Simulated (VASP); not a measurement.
# NbTe2 in VASP: further runs, part 2 of 2

VASP 6.6.1.

### 4 Single point, PBE+D3(BJ) (strain along x -0.020, atoms relaxed)

Contents of INCAR:

```
PREC = Accurate
ENCUT = 520
EDIFF = 1E-6
ISMEAR = 0
SIGMA = 0.1
LREAL = F
LASPH = T
NELM = 100
ALGO = Fast
ISIF = 2
LWAVE = F
LCHARG = T
LDIPOL = T
IDIPOL = 3
DIPOL = 0.5 0.5 0.500
GGA = PE
IVDW = 12
LELF = T
LVHAR = T
LVACPOTAV = T
NBANDS = 20
```

Contents of KPOINTS:

```
regular mesh
0
Gamma
  15 15 1
```

Contents of POSCAR:

```
NbTe2
1.0
    3.5223179997      0.0000000000      0.0000000000
   -1.7611589999      3.1126702734      0.0000000000
    0.0000000000      0.0000000000     32.0000000000
Nb Te
1 2
Direct
    0.0000000000      0.0000000000      0.5000000000
    0.3313509051      0.6627018102      0.5591578207
    0.6686490949      0.3372981898      0.4408421793
```

Potentials or basis: VASP PAW PBE potentials, release 64 (Nb_sv, Te).

Started as:

```sh
> cat potpaw_PBE.64/Nb_sv/POTCAR potpaw_PBE.64/Te/POTCAR > POTCAR
> mpirun -np 1 vasp_std > vasp.out
```

OUTCAR:

```text
PREC = Accurate
   ENCUT = 520
   EDIFF = 1E-6
   ISMEAR = 0
   LREAL = F
   LASPH = T
   NELM = 100
   ISIF = 2
   GGA = PE
   IVDW = 12
 IVDW          = 12

 ion  position               nearest neighbor table
   1  0.000  0.000  0.500-   3 2.79   2 2.79   3 2.79   2 2.79   3 2.80   2 2.80
   2  0.331  0.663  0.559-   1 2.79   1 2.79   1 2.80
   3  0.669  0.337  0.441-   1 2.79   1 2.79   1 2.80

  LATTYP: Found a base centered orthorhombic cell.
 ALAT       =     3.5223179997
 B/A-ratio  =     1.7673987832
 C/A-ratio  =     9.0849264611
[... 757 lines left out ...]
  Direction    XX          YY          ZZ          XY          YZ          ZX
  --------------------------------------------------------------------------------------
  -------------------------------------------------------------------------------------
  Total       0.85887     0.12485    -0.06816    -0.00000    -0.01356     0.00000
  in kB       3.92216     0.57016    -0.31127    -0.00000    -0.06191     0.00000
  external pressure =        1.39 kB  Pullay stress =        0.00 kB

 VOLUME and BASIS-vectors are now :
 -----------------------------------------------------------------------------
  energy-cutoff  :      520.00
  volume of cell :      350.84
      direct lattice vectors                 reciprocal lattice vectors
     3.522318000  0.000000000  0.000000000     0.283903952  0.160633783  0.000000000
    -1.761159000  3.112670273  0.000000000     0.000000000  0.321267565  0.000000000
     0.000000000  0.000000000 32.000000000     0.000000000  0.000000000  0.031250000

 POSITION                                       TOTAL-FORCE (eV/Angst)
 -----------------------------------------------------------------------------------
      0.00000      0.00000     16.00000        -0.000000      0.000000      0.000000
     -0.00000      2.06277     17.89305         0.000000     -0.003298     -0.014018
      1.76116      1.04990     14.10695        -0.000000      0.003298      0.014018
 -----------------------------------------------------------------------------------
    total drift:                                0.000000     -0.000000     -0.000000

  FREE ENERGIE OF THE ION-ELECTRON SYSTEM (eV)
  ---------------------------------------------------
  free  energy   TOTEN  =       -18.9212683098 eV

  energy  without entropy=      -18.9110655665  energy(sigma->0) =      -18.91616694

 vacuum level on the upper side and lower side of the slab         2.829         2.829
```

stdout:

```text
POSCAR found type information on POSCAR NbTe
 POSCAR found :  2 types and       3 ions
 scaLAPACK will be used
 LDA part: xc-table for (Slater+PW92), standard interpolation
 POSCAR, INCAR and KPOINTS ok, starting setup
 FFT: planning ... GRIDC
 FFT: planning ... GRID_SOFT
 FFT: planning ... GRID
 WAVECAR not read
 entering main loop
WARNING in EDDRMM: call to ZHEGV failed, returncode =   6  3     14
WARNING in EDDRMM: call to ZHEGV failed, returncode =   8  4     15
WARNING in EDDRMM: call to ZHEGV failed, returncode =   6  3     20
 -----------------------------------------------------------------------------
|                                                                             |
|           W    W    AA    RRRRR   N    N  II  N    N   GGGG   !!!           |
|           W    W   A  A   R    R  NN   N  II  NN   N  G    G  !!!           |
|           W    W  A    A  R    R  N N  N  II  N N  N  G       !!!           |
|           W WW W  AAAAAA  RRRRR   N  N N  II  N  N N  G  GGG   !            |
|           WW  WW  A    A  R   R   N   NN  II  N   NN  G    G                |
|           W    W  A    A  R    R  N    N  II  N    N   GGGG   !!!           |
|                                                                             |
|     Did not find any points to average over, which means that no vacuum     |
|     field-free region was found. Please increase the size of  your cell     |
|     in the dimension of the dipole correction to obtain accurate            |
|     workfunction values.                                                    |
|                                                                             |
 -----------------------------------------------------------------------------
```

It took 7 min on 1 thread of Intel Xeon 6975P-C (Granite Rapids), shared host; peak memory 0.75 GiB.

Results:

```
Free energy                     : -18.9213 eV
Largest force                   : 0.014 eV/Å
Band gap on the k mesh          : none (metal or under the smearing width)
Dispersion energy per atom      : -0.403 eV
Work function of the upper face : 4.55 eV
Work function of the lower face : 4.55 eV
```

Forces in eV/Å, atoms in the order of the input:
```
Nb   0.000  0.000  0.000
Te   0.000 -0.003 -0.014
Te   0.000  0.003  0.014
```

Levels at points of the mesh, in eV from the Fermi level:
```tsv
k point	band 9	band 10	band 11	band 12	band 13	band 14	band 15	band 16	band 17	band 18
(0.00, 0.00, 0.00)	-1.80	-1.63	-0.44	0.20	0.35	1.46	1.65	3.87	3.96	4.06
```

The run has no spin-orbit coupling, so splittings on Te are missing.

### 5 Relaxation of the atoms, PBE+D3(BJ) (biaxial strain +0.020, atoms relaxed)

Contents of INCAR:

```
SYSTEM = NbTe2
  PREC = Accurate
  ENCUT = 520
  EDIFF = 1E-7
  ISMEAR = 0
  SIGMA = 0.1
  LREAL = .FALSE.
  LASPH = .TRUE.
  NELM = 100
  ALGO = Fast
  ISIF = 2
  LWAVE = .FALSE.
  LCHARG = .FALSE.
  LDIPOL = .TRUE.
  IDIPOL = 3
  DIPOL = 0.5 0.5 0.500
  GGA = PE
  IVDW = 12
  IBRION = 2
  NSW = 60
  EDIFFG = -0.01
```

Contents of KPOINTS:

```
Automatic mesh
0
G
  15 15 1
  0 0 0
```

Contents of POSCAR:

```
NbTe2
1.0
    3.6660861253      0.0000000000      0.0000000000
   -1.8330430627      3.1749237170      0.0000000000
    0.0000000000      0.0000000000     32.0000000000
Nb Te
1 2
Direct
    0.0000000000      0.0000000000      0.5000000000
    0.3333333333      0.6666666667      0.5586399653
    0.6666666667      0.3333333333      0.4413600347
```

Started as:

```sh
> cat potpaw_PBE.64/Nb_sv/POTCAR potpaw_PBE.64/Te/POTCAR > POTCAR
> mpirun -np 1 vasp_std > vasp.out
```

Wall time 7.9 min (1 thread of AMD EPYC 9R45 (Zen 5), shared host); peak memory 0.53 GiB.

It converged, with:

```yaml
Free_energy: -18.9085 eV
Energy_gained_by_relaxing: 4.0 meV/atom
Ionic_steps: 3
Largest_force_after_relaxing: 0.010 eV/Å
Band_gap_on_the_k_mesh: none (metal or under the smearing width)
Dispersion_energy_per_atom: -0.384 eV
```

Forces on the atoms (eV/Å):
```
Nb   0.000  0.000  0.000
Te   0.000  0.000 -0.010
Te   0.000  0.000  0.010
```

Step by step:
```csv
step,energy change (eV),largest force (eV/Å),pressure (GPa)
1,0.0000,0.3475,-0.65
2,-0.0089,0.1784,-0.48
3,-0.0120,0.0100,-0.31
```

Final structure:
```yaml
crystal:
  lattice:
    - [3.66609, 0.00000, 0.00000]
    - [-1.83304, 3.17492, 0.00000]
    - [0.00000, 0.00000, 32.00000]
  atoms:
    - { symbol: Nb, position: [0.00000, 0.00000, 0.50000] }
    - { symbol: Te, position: [0.33333, 0.66667, 0.55761] }
    - { symbol: Te, position: [0.66667, 0.33333, 0.44239] }
```

Levels at points of the mesh, in eV from the Fermi level:
| k point | band 11 | band 12 | band 13 | band 14 | band 15 | band 16 |
| --- | --- | --- | --- | --- | --- | --- |
| (0.00, 0.00, 0.00) | -0.16 | 0.13 | 0.13 | 1.15 | 1.15 | 3.81 |

Spin-orbit coupling is left out, which matters for the levels of Te.

### 6 The runs side by side

```csv
task,cell,gap on the mesh (eV),largest force (eV/Å)
single point,"P-3m1, 119.33 Å³/atom",none,0.01
single point,"P-3m1, 119.84 Å³/atom",none,0.02
single point,"strain along x -0.020, atoms relaxed",none,0.01
relaxation of the atoms,"atoms relaxed from: biaxial strain +0.020, atoms relaxed",none,0.01
```

Alike in all rows: level PBE+D3(BJ); potentials or basis VASP PAW PBE potentials, release 64 (Nb_sv, Te); no spin polarisation; k mesh 15 × 15 × 1; cutoff (eV) 520; smearing gaussian 0.1 eV.

Absolute energies hang on the potentials; compare differences alone.
